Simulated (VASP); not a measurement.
Computed with PBE GGA, VASP's PBE PAW potentials (set 64) (plane waves; VASP).

VASP input:

### INCAR
```
SYSTEM = Hf
PREC = Normal
ENCUT = 300
EDIFF = 1E-5
NELM = 100
ALGO = Fast
LREAL = Auto
ISMEAR = -1
SIGMA = 0.0259
GGA = PE
LWAVE = .FALSE.
LCHARG = .FALSE.
IBRION = 0
NSW = 50
POTIM = 1
ISYM = 0
TEBEG = 300
TEEND = 300
MDALGO = 2
SMASS = 0
ISIF = 2
NELMIN = 4
RANDOM_SEED = 985341 0 0
```

### POSCAR
```
Hf
1.0
  3.1900000000  -5.5252420000   0.0000000000
  3.1900000000   5.5252420000   0.0000000000
  0.0000000000   0.0000000000  10.1000000000
Hf
16
direct
  0.1666660000   0.3333340000   0.1250000000
  0.1666660000   0.3333340000   0.6250000000
  0.1666660000   0.8333340000   0.1250000000
  0.1666660000   0.8333340000   0.6250000000
  0.6666660000   0.3333340000   0.1250000000
  0.6666660000   0.3333340000   0.6250000000
  0.6666660000   0.8333340000   0.1250000000
  0.6666660000   0.8333340000   0.6250000000
  0.3333340000   0.1666660000   0.3750000000
  0.3333340000   0.1666660000   0.8750000000
  0.3333340000   0.6666660000   0.3750000000
  0.3333340000   0.6666660000   0.8750000000
  0.8333340000   0.1666660000   0.3750000000
  0.8333340000   0.1666660000   0.8750000000
  0.8333340000   0.6666660000   0.3750000000
  0.8333340000   0.6666660000   0.8750000000
```

**KPOINTS**
```
Automatic mesh
0
G
  1 1 1
0 0 0
```

POTCAR, in this order: Hf_pv (PBE.64 set). Program: vasp_gam.

The resulting files:

### OSZICAR
```
...
DAV:   1    -0.164810141266E+03    0.12953E-01   -0.16393E-03   280   0.683E-01    0.102E-01
RMM:   2    -0.164810189263E+03   -0.47997E-04   -0.48342E-04   245   0.596E-02    0.102E-01
RMM:   3    -0.164810179817E+03    0.94460E-05   -0.10346E-04   207   0.244E-02    0.584E-02
RMM:   4    -0.164810176947E+03    0.28699E-05   -0.37354E-05   152   0.117E-02
     36 T=   311. E= -.16451485E+03 F= -.16481018E+03 E0= -.16475549E+03  EK= 0.60356E+00 SP= -.32E+00 SK= 0.11E-01
       N       E                     dE             d eps       ncg     rms          rms(c)
DAV:   1    -0.164797285997E+03    0.12894E-01   -0.28579E-03   224   0.692E-01    0.898E-02
RMM:   2    -0.164797342479E+03   -0.56482E-04   -0.61278E-04   243   0.647E-02    0.862E-02
RMM:   3    -0.164797345793E+03   -0.33143E-05   -0.87696E-05   184   0.238E-02    0.473E-02
RMM:   4    -0.164797345966E+03   -0.17272E-06   -0.31177E-05   141   0.105E-02
     37 T=   314. E= -.16451485E+03 F= -.16479735E+03 E0= -.16474246E+03  EK= 0.60917E+00 SP= -.34E+00 SK= 0.11E-01
       N       E                     dE             d eps       ncg     rms          rms(c)
DAV:   1    -0.164784613685E+03    0.12732E-01   -0.23281E-03   288   0.698E-01    0.115E-01
RMM:   2    -0.164784690963E+03   -0.77278E-04   -0.65177E-04   246   0.642E-02    0.124E-01
RMM:   3    -0.164784660403E+03    0.30560E-04   -0.15008E-04   196   0.276E-02    0.600E-02
RMM:   4    -0.164784656299E+03    0.41035E-05   -0.32235E-05   143   0.119E-02
     38 T=   317. E= -.16451485E+03 F= -.16478466E+03 E0= -.16472966E+03  EK= 0.61437E+00 SP= -.35E+00 SK= 0.96E-02
       N       E                     dE             d eps       ncg     rms          rms(c)
DAV:   1    -0.164772146618E+03    0.12514E-01   -0.11937E-03   288   0.694E-01    0.127E-01
RMM:   2    -0.164772229521E+03   -0.82903E-04   -0.67668E-04   254   0.635E-02    0.146E-01
RMM:   3    -0.164772179512E+03    0.50008E-04   -0.15916E-04   199   0.283E-02    0.649E-02
RMM:   4    -0.164772174805E+03    0.47072E-05   -0.35815E-05   151   0.124E-02
     39 T=   319. E= -.16451485E+03 F= -.16477217E+03 E0= -.16471696E+03  EK= 0.61907E+00 SP= -.37E+00 SK= 0.87E-02
       N       E                     dE             d eps       ncg     rms          rms(c)
DAV:   1    -0.164759921673E+03    0.12258E-01   -0.15527E-03   280   0.689E-01    0.960E-02
RMM:   2    -0.164759986542E+03   -0.64869E-04   -0.63974E-04   247   0.656E-02    0.102E-01
RMM:   3    -0.164759972492E+03    0.14050E-04   -0.96823E-05   196   0.249E-02    0.555E-02
RMM:   4    -0.164759969138E+03    0.33540E-05   -0.22929E-05   129   0.102E-02
     40 T=   321. E= -.16451486E+03 F= -.16475997E+03 E0= -.16470456E+03  EK= 0.62318E+00 SP= -.39E+00 SK= 0.76E-02
       N       E                     dE             d eps       ncg     rms          rms(c)
DAV:   1    -0.164748038685E+03    0.11934E-01   -0.18943E-03   272   0.697E-01    0.107E-01
RMM:   2    -0.164748111431E+03   -0.72746E-04   -0.77347E-04   238   0.719E-02    0.912E-02
RMM:   3    -0.164748117299E+03   -0.58678E-05   -0.11236E-04   198   0.273E-02    0.543E-02
RMM:   4    -0.164748115598E+03    0.17006E-05   -0.20448E-05   126   0.974E-03
     41 T=   323. E= -.16451487E+03 F= -.16474812E+03 E0= -.16469255E+03  EK= 0.62663E+00 SP= -.40E+00 SK= 0.66E-02
       N       E                     dE             d eps       ncg     rms          rms(c)
DAV:   1    -0.164736591090E+03    0.11526E-01   -0.23460E-03   288   0.700E-01    0.106E-01
RMM:   2    -0.164736678607E+03   -0.87517E-04   -0.96144E-04   240   0.784E-02    0.882E-02
RMM:   3    -0.164736685262E+03   -0.66551E-05   -0.12201E-04   201   0.293E-02    0.600E-02
RMM:   4    -0.164736683809E+03    0.14527E-05   -0.23381E-05   129   0.104E-02
     42 T=   325. E= -.16451487E+03 F= -.16473668E+03 E0= -.16468096E+03  EK= 0.62939E+00 SP= -.41E+00 SK= 0.55E-02
       N       E                     dE             d eps       ncg     rms          rms(c)
DAV:   1    -0.164725669185E+03    0.11016E-01   -0.11599E-03   280   0.702E-01    0.114E-01
RMM:   2    -0.164725759058E+03   -0.89873E-04   -0.99874E-04   241   0.731E-02    0.109E-01
RMM:   3    -0.164725745424E+03    0.13633E-04   -0.15548E-04   203   0.304E-02    0.691E-02
RMM:   4    -0.164725740932E+03    0.44919E-05   -0.25708E-05   135   0.112E-02
     43 T=   326. E= -.16451488E+03 F= -.16472574E+03 E0= -.16466991E+03  EK= 0.63141E+00 SP= -.43E+00 SK= 0.45E-02
       N       E                     dE             d eps       ncg     rms          rms(c)
DAV:   1    -0.164715328699E+03    0.10417E-01   -0.13228E-03   272   0.694E-01    0.177E-01
RMM:   2    -0.164715385375E+03   -0.56677E-04   -0.10319E-03   235   0.707E-02    0.135E-01
RMM:   3    -0.164715370820E+03    0.14556E-04   -0.25050E-04   216   0.337E-02    0.910E-02
RMM:   4    -0.164715356475E+03    0.14345E-04   -0.35874E-05   162   0.134E-02    0.394E-02
RMM:   5    -0.164715355661E+03    0.81352E-06   -0.10684E-05   115   0.619E-03
     44 T=   326. E= -.16451488E+03 F= -.16471536E+03 E0= -.16465945E+03  EK= 0.63268E+00 SP= -.44E+00 SK= 0.36E-02
       N       E                     dE             d eps       ncg     rms          rms(c)
DAV:   1    -0.164705551908E+03    0.98046E-02   -0.15679E-03   272   0.691E-01    0.143E-01
RMM:   2    -0.164705591902E+03   -0.39994E-04   -0.78931E-04   230   0.664E-02    0.691E-02
RMM:   3    -0.164705604321E+03   -0.12419E-04   -0.14693E-04   213   0.282E-02    0.602E-02
RMM:   4    -0.164705601233E+03    0.30884E-05   -0.24012E-05   136   0.103E-02
     45 T=   327. E= -.16451487E+03 F= -.16470560E+03 E0= -.16464976E+03  EK= 0.63324E+00 SP= -.45E+00 SK= 0.27E-02
       N       E                     dE             d eps       ncg     rms          rms(c)
DAV:   1    -0.164696493465E+03    0.91109E-02   -0.23199E-03   264   0.693E-01    0.125E-01
RMM:   2    -0.164696538680E+03   -0.45215E-04   -0.75042E-04   241   0.669E-02    0.680E-02
RMM:   3    -0.164696546585E+03   -0.79049E-05   -0.90764E-05   200   0.253E-02    0.462E-02
RMM:   4    -0.164696546399E+03    0.18631E-06   -0.14432E-05   124   0.850E-03
     46 T=   327. E= -.16451486E+03 F= -.16469655E+03 E0= -.16464078E+03  EK= 0.63312E+00 SP= -.45E+00 SK= 0.20E-02
       N       E                     dE             d eps       ncg     rms          rms(c)
DAV:   1    -0.164688200415E+03    0.83462E-02   -0.23571E-03   264   0.693E-01    0.116E-01
RMM:   2    -0.164688248864E+03   -0.48449E-04   -0.72284E-04   238   0.658E-02    0.539E-02
RMM:   3    -0.164688257968E+03   -0.91045E-05   -0.10467E-04   195   0.260E-02    0.479E-02
RMM:   4    -0.164688256761E+03    0.12075E-05   -0.19988E-05   128   0.945E-03
     47 T=   326. E= -.16451485E+03 F= -.16468826E+03 E0= -.16463270E+03  EK= 0.63238E+00 SP= -.46E+00 SK= 0.14E-02
       N       E                     dE             d eps       ncg     rms          rms(c)
DAV:   1    -0.164680739879E+03    0.75181E-02   -0.17856E-03   264   0.689E-01    0.910E-02
RMM:   2    -0.164680784856E+03   -0.44978E-04   -0.62317E-04   237   0.611E-02    0.670E-02
RMM:   3    -0.164680792300E+03   -0.74438E-05   -0.87746E-05   189   0.234E-02    0.426E-02
RMM:   4    -0.164680792597E+03   -0.29686E-06   -0.17567E-05   125   0.819E-03
     48 T=   325. E= -.16451485E+03 F= -.16468079E+03 E0= -.16462551E+03  EK= 0.63107E+00 SP= -.47E+00 SK= 0.89E-03
       N       E                     dE             d eps       ncg     rms          rms(c)
DAV:   1    -0.164674146146E+03    0.66462E-02   -0.22682E-03   256   0.685E-01    0.750E-02
RMM:   2    -0.164674205237E+03   -0.59090E-04   -0.65582E-04   234   0.672E-02    0.742E-02
RMM:   3    -0.164674207749E+03   -0.25126E-05   -0.95809E-05   192   0.261E-02    0.551E-02
RMM:   4    -0.164674207283E+03    0.46677E-06   -0.14041E-05   122   0.921E-03
     49 T=   325. E= -.16451485E+03 F= -.16467421E+03 E0= -.16461936E+03  EK= 0.62931E+00 SP= -.47E+00 SK= 0.52E-03
       N       E                     dE             d eps       ncg     rms          rms(c)
DAV:   1    -0.164668463276E+03    0.57445E-02   -0.26298E-03   256   0.699E-01    0.103E-01
RMM:   2    -0.164668530676E+03   -0.67400E-04   -0.80247E-04   236   0.714E-02    0.820E-02
RMM:   3    -0.164668538203E+03   -0.75264E-05   -0.10560E-04   200   0.276E-02    0.464E-02
RMM:   4    -0.164668537165E+03    0.10373E-05   -0.18039E-05   129   0.969E-03
     50 T=   323. E= -.16451484E+03 F= -.16466854E+03 E0= -.16461422E+03  EK= 0.62717E+00 SP= -.47E+00 SK= 0.25E-03
```

### OUTCAR
```
------------------------ aborting loop because EDIFF is reached ----------------------------------------
  FORCE on cell =-STRESS in cart. coord.  units (eV):
  Direction    XX          YY          ZZ          XY          YZ          ZX
  --------------------------------------------------------------------------------------
  Total      -51.5404048    -53.1159490     52.5193222     -1.3053664     -0.2824550      0.2066796
  in kB     -231.9343380   -239.0243637    236.3395138     -5.8742126     -1.2710612      0.9300684
  external PRESSURE =     -78.2063960 kB  Pullay stress =       0.0000000 kB
  kinetic pressure (ideal gas correction) =      1.89 kB
  total pressure  =    -76.32 kB
  Total+kin.  -229.978    -235.857     236.872      -4.452      -1.572       0.934
  volume of cell :      356.04
      direct lattice vectors                 reciprocal lattice vectors
     3.190000000 -5.525242000  0.000000000     0.156739812 -0.090493774  0.000000000
     3.190000000  5.525242000  0.000000000     0.156739812  0.090493774  0.000000000
     0.000000000  0.000000000 10.100000000     0.000000000  0.000000000  0.099009901
 POSITION                                       TOTAL-FORCE (eV/Angst)
 -----------------------------------------------------------------------------------
      1.60877      0.91755      1.25908         0.581829      0.658183     -0.056714
      1.60953      0.81876      6.30796        -0.145491      0.119613      0.200648
      3.14800      3.71381      1.23031         0.556189      0.163189      0.491193
      3.19138      3.61428      6.36965        -0.561858      0.219382     -0.699331
      3.29058     -1.68488      1.19890        -0.299962     -0.399932      1.089497
      3.13083     -1.84810      6.28779         0.754808      0.001904      0.365051
      4.86907      0.99718      1.33860         0.306882      0.501967     -1.634840
      4.78780      0.93247      6.33674         0.353873     -0.192811     -0.386385
      1.53765     -0.89440      3.83056        -0.125107     -0.832459     -0.598793
      1.57512     -0.98120      8.83915        -0.697233     -0.218733     -0.350919
      3.19805      1.83818      3.89594        -0.374310     -0.521210     -1.562330
      3.14034      1.79656      8.77375        -0.158626     -0.325815      0.938525
      3.21838     -3.74841      3.80583        -0.066859      0.816751      0.187133
      3.22816     -3.67484      8.71343        -0.086166      0.081832      1.842081
      4.78744     -0.92152      3.77682        -0.210803     -0.002983      0.719947
      4.71892     -0.87545      8.83550         0.173601     -0.066448     -0.540144
 -----------------------------------------------------------------------------------
    total drift:                                0.000764      0.002429      0.004618
  FREE ENERGIE OF THE ION-ELECTRON SYSTEM (eV)
  ---------------------------------------------------
  free  energy   TOTEN  =      -164.6685371654 eV

  energy  without entropy=     -164.5598997202  energy(sigma->0) =     -164.61421844
  ENERGY OF THE ELECTRON-ION-THERMOSTAT SYSTEM (eV)
  ---------------------------------------------------
% ion-electron   TOTEN  =      -164.668537  see above
  kinetic energy EKIN   =         0.627174
  kin. lattice  EKIN_LAT=         0.000000  (temperature  323.47 K)
  nose potential ES     =        -0.473728
  nose kinetic   EPS    =         0.000252
  ---------------------------------------------------
  total energy   ETOTAL =      -164.514839 eV
```
(Selected blocks of OUTCAR.)

### CONTCAR
```
Hf
   1.00000000000000
     3.1899999999999999   -5.5252420000000004    0.0000000000000000
     3.1899999999999999    5.5252420000000004    0.0000000000000000
     0.0000000000000000    0.0000000000000000   10.0999999999999996
  Hf
    16
Direct
     0.1691262548158034    0.3351918373105677    0.1246609260960475
     0.1781837932214674    0.3263695619681806    0.6245502150001705
     0.1573394080730639    0.8294931711103197    0.1218132956899157
     0.1731462290544586    0.8272863348926738    0.6306588138489848
     0.6682349419779127    0.3632933155541379    0.1187027590539766
     0.6579675498286131    0.3234847741547985    0.6225529806655341
     0.6729380406846894    0.8534147661385882    0.1325347813415362
     0.6660557776474986    0.8348206618289555    0.6274001500031714
     0.3219477379012750    0.1600729270276309    0.3792634744614597
     0.3356762221238725    0.1580912151016891    0.8751636285924322
     0.3349182218353285    0.6676054140641708    0.3857363008357724
     0.3296393207378941    0.6547943936650226    0.8686880508499413
     0.8436558311501541    0.1652405991231191    0.3768144578075917
     0.8385308806131343    0.1734303353056035    0.8627154229049707
     0.8337747407147234    0.6669911982300952    0.3739428053741229
     0.8188650496201114    0.6604194945244473    0.8748019374743717
```

The Γ point alone is far too coarse for a metal in a 16-atom cell: the large, lopsided stress (−232 and −239 kB in the plane, +236 kB along c) is mostly an artefact of this sampling, and the energies and forces aren't converged either. The run shows how such a calculation proceeds, not the properties of hafnium at 300 K. At this cut-off the stress also carries a Pulay error, which pulls relaxed volumes low.

The cell is a supercell, built from Hf (hcp). Its lattice is the typed one, not relaxed at this level.
